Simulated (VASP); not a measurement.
These are PBEsol GGA, VASP's PBE PAW potentials (set 64) (plane waves; VASP 6.6.1) values and carry that method's errors.

Input for VASP

### POSCAR
```
CaB6
1.0
  4.1264102205   0.0000000000   0.0000000000
  0.0000000000   4.1264102205   0.0000000000
  0.0000000000   0.0000000000   4.1264102205
Ca B
1 6
Direct
  0.0000000000   0.0000000000   0.0000000000
  0.7990154121   0.5000000000   0.5000000000
  0.5000000000   0.2009845879   0.5000000000
  0.5000000000   0.7990154121   0.5000000000
  0.2009845879   0.5000000000   0.5000000000
  0.5000000000   0.5000000000   0.7990154121
  0.5000000000   0.5000000000   0.2009845879
```

File KPOINTS:
```
Automatic
0
gamma
6 6 6
```

### INCAR
```
# general
SYSTEM=CaB6
PREC  =Accurate
ENCUT =620   # plane-wave cut-off (eV)
LREAL =.FALSE.   # projection in real space or not
LASPH =.TRUE.

# electronic loop
EDIFF =1E-6
NELM  =100
ALGO  =Normal   # blocked Davidson

# smearing
ISMEAR=0
SIGMA =0.05

# functional
GGA   =PS

# ions
IBRION=2
NSW   =40
ISIF  =3   # ions, shape and volume
EDIFFG=-0.02   # ionic stop

# output
LWAVE =.FALSE.
LCHARG=.FALSE.
```

POTCAR, in this order: Ca_sv B (PBE.64 set). Program: vasp_std.

**Question.** Estimate the energy per atom (σ→0).

**Answer.** 
* **energy per atom (σ→0)**: -6.730 eV/atom

### OSZICAR
```
...
       N       E                     dE             d eps       ncg     rms          rms(c)
DAV:   1    -0.471140360496E+02   -0.35930E-02   -0.14245E-01   746   0.244E+00    0.143E-01
DAV:   2    -0.471133875120E+02    0.64854E-03   -0.42177E-03  1000   0.468E-01    0.716E-02
DAV:   3    -0.471131978521E+02    0.18966E-03   -0.13860E-03   798   0.217E-01    0.133E-02
DAV:   4    -0.471131969289E+02    0.92322E-06   -0.14636E-04   922   0.781E-02    0.996E-03
DAV:   5    -0.471131977705E+02   -0.84164E-06   -0.12511E-05  1162   0.216E-02    0.409E-03
DAV:   6    -0.471131982718E+02   -0.50131E-06   -0.13575E-06   680   0.104E-02
   3 F= -.47113198E+02 E0= -.47113051E+02  d E =-.618347E-03
```

The compound is CaB6 in the cab6 structure. This run relaxes it. Symmetry was kept, so distortions that lower it aren't found.
